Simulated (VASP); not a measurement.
These are HSE06 screened hybrid, VASP's PBE PAW potentials (set 64) (plane waves; VASP 6.6.1) values and carry that method's errors.

The input files of a VASP run:

File POSCAR:
```
Zn36O35
1
    9.8517776685     0.0000000000     0.0000000000
   -4.9258888341     8.5318886664     0.0000000000
    0.0000000000     0.0000000000    10.5949139258
Zn O
36 35
Direct
  0.2222027141   0.1113769745   0.2506601933
  0.1117878013   0.2225072940   0.9996379829
  0.2244164290   0.1122751281   0.7494596773
  0.1115585002   0.2226814113   0.5012286176
  0.2221347981   0.4443813525   0.2505392265
  0.1110493201   0.5554017962   0.9996647829
  0.2242845198   0.4455503266   0.7495196593
  0.1110958371   0.5554800588   0.5003314832
  0.2223635692   0.7778238374   0.2505682783
  0.1111083678   0.8891975730   0.9998871491
  0.2223101977   0.7778599214   0.7504393717
  0.1111702110   0.8893914482   0.5003897519
  0.5560870391   0.1113854565   0.2506628682
  0.4454310975   0.2240052319   0.0038021631
  0.5546955641   0.1122236833   0.7493885799
  0.4536666162   0.2402002349   0.4941529835
  0.5556053613   0.4446315400   0.2692380604
  0.4454850726   0.5548688575   0.0037818388
  0.5557988207   0.4446747521   0.7516500034
  0.4532042531   0.5471867940   0.4944188115
  0.5560353635   0.7781464435   0.2506591087
  0.4446732161   0.8891167749   0.9997437919
  0.5547051647   0.7761463811   0.7493844712
  0.4451696285   0.8894411066   0.5003464081
  0.8891232416   0.1111352716   0.2498502239
  0.7775529556   0.2224796496   0.9998017027
  0.8890205372   0.1111646421   0.7507668731
  0.7779982684   0.2225419962   0.5012712377
  0.8889061477   0.4442505007   0.2506718282
  0.7762611927   0.5548278779   0.0039349391
  0.8880414999   0.4453665993   0.7495592883
  0.7611799407   0.5473226692   0.4944714020
  0.8887546572   0.7780152896   0.2506727274
  0.7775849210   0.8883923561   0.9996675041
  0.8881195094   0.7760255886   0.7494852109
  0.7777740678   0.8888028079   0.5011667986
  0.2271066763   0.1147719562   0.4405611233
  0.1115327274   0.2225164077   0.1895617612
  0.2244512773   0.1121442576   0.9393484857
  0.1116763562   0.2225835189   0.6899656397
  0.2268585431   0.4460382268   0.4403960845
  0.1109581618   0.5553008565   0.1899412583
  0.2244179984   0.4456764536   0.9394015360
  0.1109720706   0.5552349409   0.6893314417
  0.2224797464   0.7780747725   0.4397767990
  0.1109903623   0.8891943775   0.1901877697
  0.2222264526   0.7778516333   0.9396129703
  0.1110468308   0.8892800543   0.6893325660
  0.5547778536   0.1146501473   0.4405580251
  0.4472909241   0.2275668376   0.1944381863
  0.5545478732   0.1120959192   0.9393166364
  0.4460883607   0.2252801474   0.6837484354
  0.4471100549   0.5533350509   0.1944373115
  0.5557619987   0.4446137793   0.9395165038
  0.4459856612   0.5543996671   0.6836478659
  0.5544900637   0.7736702015   0.4404339825
  0.4449868212   0.8893137973   0.1900159411
  0.5544520149   0.7758452239   0.9393047999
  0.4449156535   0.8892855179   0.6892706783
  0.8891868711   0.1112135500   0.4397445681
  0.7778940412   0.2224317478   0.1896915660
  0.8890235570   0.1111730206   0.9398906526
  0.7777211999   0.2224717483   0.6899210844
  0.8859702090   0.4457372410   0.4404727056
  0.7728968627   0.5531154060   0.1944983668
  0.8880543200   0.4455621583   0.9394052902
  0.7752297088   0.5542521344   0.6837757556
  0.8858409927   0.7735349881   0.4405332674
  0.7778141655   0.8887430873   0.1895782007
  0.8881044389   0.7758110116   0.9393652982
  0.7776707482   0.8885675341   0.6898364438
```

**KPOINTS**
```
Automatic mesh
0
Gamma
1 1 1
0 0 0
```

### INCAR
```
# general
SYSTEM   = Zn36O35
PREC     = Normal
ENCUT    = 400
LREAL    = Auto
LASPH    = .True.
ISYM     = 0
NELECT   = 643.0

# electronic loop
EDIFF    = 1E-5
NELM     = 50
NELMIN   = 4
ALGO     = Normal
LMAXMIX  = 4

# smearing
ISMEAR   = 0
SIGMA    = 0.05

# functional
GGA      = PE
LHFCALC  = .True.
AEXX     = 0.25
HFSCREEN = 0.2
PRECFOCK = Fast

# spin
ISPIN    = 2
NUPDOWN  = 1

# ions
ISIF     = 0

# output
LWAVE    = .False.
LCHARG   = .False.
LORBIT   = 10
```

POTCAR, in this order: Zn O (PBE.64 set). Program: vasp_gam. Read from the step before: WAVECAR. The INCAR's line for the spin-polarised start is left out here.

Output

### OSZICAR
```
       N       E                     dE             d eps       ncg     rms          rms(c)
DAV:   1    -0.396390236586E+03   -0.39639E+03   -0.23443E+01  1896   0.428E+01    0.103E+01
DAV:   2    -0.396204550597E+03    0.18569E+00   -0.11780E+01  1896   0.141E+01    0.344E+00
DAV:   3    -0.396238196676E+03   -0.33646E-01   -0.94375E-01  2016   0.413E+00    0.194E+00
DAV:   4    -0.396242611905E+03   -0.44152E-02   -0.15017E-01  1728   0.914E-01    0.110E+00
DAV:   5    -0.396237707042E+03    0.49049E-02   -0.43882E-03  2204   0.378E-01    0.648E-01
DAV:   6    -0.396235786602E+03    0.19204E-02   -0.14604E-03  1976   0.147E-01    0.389E-01
DAV:   7    -0.396235235825E+03    0.55078E-03   -0.81260E-04  1808   0.709E-02    0.234E-01
DAV:   8    -0.396235051792E+03    0.18403E-03   -0.11935E-04  1480   0.444E-02    0.136E-01
DAV:   9    -0.396234986347E+03    0.65445E-04   -0.67893E-05  1728   0.220E-02    0.796E-02
DAV:  10    -0.396234960655E+03    0.25693E-04   -0.76483E-06  1064   0.170E-02    0.479E-02
DAV:  11    -0.396234950598E+03    0.10057E-04   -0.17521E-05   912   0.109E-02    0.286E-02
DAV:  12    -0.396234945650E+03    0.49474E-05   -0.19634E-06   920   0.117E-02
   1 F= -.39623495E+03 E0= -.39623495E+03  d E =-.149427E-11  mag=     1.0000
```

**OUTCAR**
```
------------------------ aborting loop because EDIFF is reached ----------------------------------------
  volume of cell :      890.55
      direct lattice vectors                 reciprocal lattice vectors
     9.851777669  0.000000000  0.000000000     0.101504524  0.058603671  0.000000000
    -4.925888834  8.531888666  0.000000000     0.000000000  0.117207343  0.000000000
     0.000000000  0.000000000 10.594913926     0.000000000  0.000000000  0.094384910
  FREE ENERGIE OF THE ION-ELECTRON SYSTEM (eV)
  ---------------------------------------------------
  free  energy   TOTEN  =      -396.2349456502 eV

  energy  without entropy=     -396.2349456502  energy(sigma->0) =     -396.23494565

  exchange ACFDT corr.  =         0.00000000  see jH, gK, PRB 81, 115126

 total charge

# of ion       s       p       d       tot
------------------------------------------
    1        0.417   0.448   9.923  10.788
    2        0.418   0.444   9.921  10.784
    3        0.416   0.441   9.920  10.777
    4        0.416   0.446   9.922  10.785
    5        0.418   0.448   9.923  10.789
    6        0.418   0.444   9.921  10.783
    7        0.416   0.441   9.920  10.777
    8        0.416   0.436   9.917  10.769
    9        0.419   0.448   9.923  10.790
   10        0.417   0.443   9.921  10.782
   11        0.418   0.447   9.922  10.787
   12        0.416   0.435   9.917  10.768
   13        0.418   0.448   9.923  10.789
   14        0.417   0.443   9.921  10.781
   15        0.416   0.442   9.920  10.778
   16        0.443   0.403   9.867  10.713
   17        0.438   0.412   9.868  10.718
   18        0.417   0.444   9.921  10.781
   19        0.420   0.455   9.925  10.800
   20        0.443   0.404   9.868  10.715
   21        0.418   0.449   9.923  10.789
   22        0.417   0.444   9.921  10.782
   23        0.416   0.441   9.920  10.777
   24        0.416   0.436   9.917  10.769
   25        0.418   0.448   9.923  10.789
   26        0.418   0.444   9.921  10.784
   27        0.417   0.447   9.923  10.787
   28        0.417   0.447   9.922  10.786
   29        0.418   0.449   9.923  10.789
   30        0.417   0.444   9.921  10.781
   31        0.416   0.442   9.920  10.778
   32        0.443   0.405   9.868  10.716
   33        0.418   0.448   9.923  10.789
   34        0.418   0.444   9.921  10.784
   35        0.416   0.441   9.920  10.777
   36        0.417   0.447   9.922  10.786
   37        1.580   3.478   0.000   5.059
   38        1.578   3.493   0.000   5.071
   39        1.579   3.489   0.000   5.067
   40        1.578   3.494   0.000   5.072
   41        1.580   3.479   0.000   5.059
   42        1.578   3.491   0.000   5.069
   43        1.579   3.488   0.000   5.067
   44        1.578   3.492   0.000   5.070
   45        1.578   3.493   0.000   5.071
   46        1.578   3.491   0.000   5.069
   47        1.579   3.493   0.000   5.072
   48        1.578   3.492   0.000   5.070
   49        1.580   3.479   0.000   5.059
   50        1.579   3.486   0.000   5.064
   51        1.579   3.489   0.000   5.067
   52        1.578   3.487   0.000   5.065
   53        1.579   3.486   0.000   5.065
   54        1.578   3.496   0.000   5.074
   55        1.578   3.487   0.000   5.065
   56        1.580   3.479   0.000   5.059
   57        1.578   3.491   0.000   5.069
   58        1.579   3.488   0.000   5.067
   59        1.578   3.492   0.000   5.070
   60        1.578   3.490   0.000   5.068
   61        1.578   3.493   0.000   5.071
   62        1.579   3.492   0.000   5.071
   63        1.578   3.494   0.000   5.072
   64        1.580   3.479   0.000   5.059
   65        1.579   3.486   0.000   5.065
   66        1.579   3.489   0.000   5.067
   67        1.578   3.487   0.000   5.065
   68        1.580   3.479   0.000   5.059
   69        1.578   3.494   0.000   5.072
   70        1.579   3.488   0.000   5.067
   71        1.578   3.494   0.000   5.072
--------------------------------------------------
tot         70.362 137.950 356.953 565.266

 magnetization (x)

# of ion       s       p       d       tot
------------------------------------------
    1        0.009   0.000  -0.000   0.008
    2        0.011   0.000  -0.001   0.010
    3        0.007   0.000  -0.000   0.007
    4        0.008   0.000  -0.000   0.008
    5        0.009   0.000  -0.000   0.008
    6        0.011   0.000  -0.001   0.010
    7        0.007   0.000  -0.000   0.007
    8        0.003   0.000  -0.000   0.003
    9        0.011   0.001  -0.001   0.011
   10        0.011   0.000  -0.001   0.010
   11        0.010   0.000  -0.001   0.009
   12        0.003   0.000  -0.000   0.003
   13        0.009   0.000  -0.000   0.008
   14        0.007   0.000  -0.000   0.008
...
```
(Selected blocks of OUTCAR.)

File OUTCAR:
```
 val. band max:        2.1827548740   @ k =   0.0000   0.0000   0.0000

 cond. band min:       2.5633717225   @ k =   0.0000   0.0000   0.0000


 Fermi energy:         2.5021511142

 spin component 1

 k-point     1 :       0.0000    0.0000    0.0000
  band No.  band energies     occupation
      1     -19.5781      1.00000
      2     -19.2592      1.00000
      3     -19.2437      1.00000
      4     -19.1503      1.00000
      5     -19.1486      1.00000
      6     -19.1363      1.00000
      7     -19.1351      1.00000
      8     -19.1347      1.00000
      9     -19.1064      1.00000
     10     -18.9546      1.00000
     11     -18.9451      1.00000
     12     -18.9446      1.00000
     13     -18.9393      1.00000
     14     -18.9390      1.00000
     15     -18.9386      1.00000
     16     -18.9380      1.00000
     17     -18.9371      1.00000
     18     -18.9342      1.00000
     19     -18.9310      1.00000
     20     -18.9303      1.00000
     21     -18.9198      1.00000
     22     -18.8720      1.00000
     23     -18.8136      1.00000
     24     -18.7990      1.00000
     25     -18.7980      1.00000
     26     -18.7769      1.00000
     27     -18.7683      1.00000
     28     -18.7660      1.00000
     29     -18.7642      1.00000
     30     -18.7498      1.00000
     31     -18.7485      1.00000
     32     -18.7476      1.00000
     33     -18.7423      1.00000
     34     -18.7421      1.00000
     35     -18.7415      1.00000
     36      -7.2061      1.00000
     37      -7.1805      1.00000
     38      -7.1801      1.00000
     39      -7.1669      1.00000
     40      -7.1495      1.00000
     41      -7.1480      1.00000
     42      -7.1022      1.00000
     43      -7.1017      1.00000
     44      -7.0963      1.00000
     45      -7.0669      1.00000
     46      -7.0665      1.00000
     47      -7.0444      1.00000
     48      -7.0420      1.00000
     49      -7.0416      1.00000
...
```

The cell is charged, with a uniform compensating background. The supercell is sampled at Γ alone, which is coarse: total energies, pressure and levels can be off, energies of defects by several tenths of an eV. The run has a spin-polarised start.

The cell is a supercell of wurtzite ZnO with one oxygen atom removed (an oxygen vacancy), charge -1. The extra electron is spread over the whole cell in a conduction-band-like state, so the printed "val. band max" is this electron's level, not the host's valence band edge, and its distance to "cond. band min" is not the gap of ZnO. The cell's shape comes from a PBE relaxation.
